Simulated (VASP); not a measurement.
The input files of a VASP run:

### POSCAR
```
EuS
1
    0.0000000000     3.0447000000     3.0447000000
    3.0447000000     0.0000000000     3.0447000000
    3.0447000000     3.0447000000     0.0000000000
Eu S
1 1
Direct
  0.0000000000   0.0000000000   0.0000000000
  0.5000000000   0.5000000000   0.5000000000
```

**INCAR**
```
SYSTEM = EuS
PREC = Accurate
ENCUT = 400
EDIFF = 1E-6
NELM = 100
ALGO = Normal
LREAL = .FALSE.
LASPH = .TRUE.
ISMEAR = 0
SIGMA = 0.05
GGA = PE
LMAXMIX = 6
LWAVE = .FALSE.
LCHARG = .FALSE.
ISIF = 2
ISPIN = 2
MAGMOM = 1.0 1.0 1.0
```

**KPOINTS**
```
Automatic mesh
0
Gamma
6 6 6
0 0 0
```

POTCAR, in this order: Eu_2 S (PBE.64 set). Program: vasp_std.

Problem. One choice in this input is risky. Which, and does it do harm here?

Solution. The risk: MAGMOM holds more values than there are atoms. Here it does no harm: the run (PBE GGA, plane waves, VASP's PBE PAW potentials (set 64)) converges to the same energy and pressure as with the safe setting.
OSZICAR:
```
       N       E                     dE             d eps       ncg     rms          rms(c)
DAV:   1     0.607752279100E+02    0.60775E+02   -0.50535E+03   808   0.827E+02
DAV:   2    -0.506285766714E+01   -0.65838E+02   -0.60184E+02  1172   0.254E+02
DAV:   3    -0.104233888200E+02   -0.53605E+01   -0.52944E+01  1236   0.534E+01
DAV:   4    -0.105006434498E+02   -0.77255E-01   -0.77002E-01  1112   0.586E+00
DAV:   5    -0.105034602270E+02   -0.28168E-02   -0.28163E-02  1236   0.109E+00    0.116E+01
DAV:   6    -0.105032840378E+02    0.17619E-03   -0.10527E+00  1236   0.547E+00    0.795E+00
DAV:   7    -0.105202277975E+02   -0.16944E-01   -0.13988E-01  1140   0.232E+00    0.445E+00
DAV:   8    -0.105403812327E+02   -0.20153E-01   -0.26803E-02  1000   0.123E+00    0.161E+00
DAV:   9    -0.105402858156E+02    0.95417E-04   -0.34045E-03  1112   0.476E-01    0.315E-01
DAV:  10    -0.105410659464E+02   -0.78013E-03   -0.79532E-04   964   0.201E-01    0.150E-01
DAV:  11    -0.105413244159E+02   -0.25847E-03   -0.21828E-04   996   0.118E-01    0.643E-02
DAV:  12    -0.105414303341E+02   -0.10592E-03   -0.11454E-04   916   0.801E-02    0.256E-02
DAV:  13    -0.105414325510E+02   -0.22169E-05   -0.43626E-06  1212   0.167E-02    0.680E-03
DAV:  14    -0.105414332874E+02   -0.73643E-06   -0.10968E-06   896   0.665E-03
   1 F= -.10541433E+02 E0= -.10541433E+02  d E =-.734642E-15  mag=     0.0001
```

The compound is EuS in the rock salt structure. The cell was not relaxed at this level. The 4f electrons are frozen in the core of the lanthanide potential, so 4f levels, which can set the real gap, and their magnetism are missing.
